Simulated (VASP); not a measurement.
```
CELL_PARAMETERS angstrom
      2.87897     0.00000    -0.05758
      0.00000     2.87897     0.00000
     -0.05758     0.00000     2.87897
ATOMIC_POSITIONS crystal
  Ga 0.50000 0.50000 0.50000
  Co 0.00000 0.00000 0.00000
```

Level of theory: PBE GGA, VASP's PBE PAW potentials (set 64) (plane waves; VASP 6.6.1). Numerical set-up: 480 eV cut-off, 12×12×12 Γ-centred mesh, first-order Methfessel-Paxton smearing of 0.10 eV, potentials Ga_d Co.

Task: Give the stress tensor in GPa (positive for a compressed cell).

Result: 
```
0.94  0.00  4.47
0.00  1.01  0.00
4.47  0.00  0.94
```
The pressure is its mean diagonal, 0.96 GPa.

The compound is CoGa in the CsCl type structure. This cell was strained or had an atom moved on purpose. The run is not spin-polarised, so no magnetic state was tried.
